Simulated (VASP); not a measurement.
```xyz
2
Lattice="1.1688 -1.9896 0.0000 1.1688 1.9896 0.0000 0.0000 0.0000 3.5426" Properties=species:S:1:pos:R:3 pbc="T T T"
Be     1.1688     0.6632     0.8856
Be     1.1952    -0.6632     2.6569
```

The base run (VASP): PBE GGA, plane waves, VASP's PBE PAW potentials (set 64). Numerical set-up: 400 eV cut-off, 16×16×9 Γ-centred mesh, first-order Methfessel-Paxton smearing of 0.10 eV, potentials Be.

One setting is varied; ΔE counts from the base run. The base run took about 10 core-seconds. Times come from single runs on busy shared machines, so they are rough: good to a factor of about 2.

Pressures at a finite cut-off, here 400 eV, hold a Pulay part, which wasn't tested here.

| setting | cost over the base run | electronic steps | ΔE (meV/atom) | pressure (GPa) |
|---|---|---|---|---|
| SYMPREC = 1E-3 | within a factor of 2 | 10 | 0.0 | -4.18 |
| base run | reference | 10 | 0.0 | -4.18 |
| ISYM = 1 | within a factor of 2 | 10 | 0.0 | -4.18 |
| ISYM = 0 | within a factor of 2 | 10 | 0.0 | -4.18 |
| ISYM = -1 | about 2 times | 10 | 0.0 | -4.18 |

The symmetry settings leave the energy and pressure unchanged at the digits shown.

 
The cost ratio for ISYM = -1 is no larger than the uncertainty of the timings.

Left out are runs that failed, have no time on record or changed the cell.

The compound is Be in the hcp structure. The cell was not relaxed at this level, it is distorted from the ideal structure.
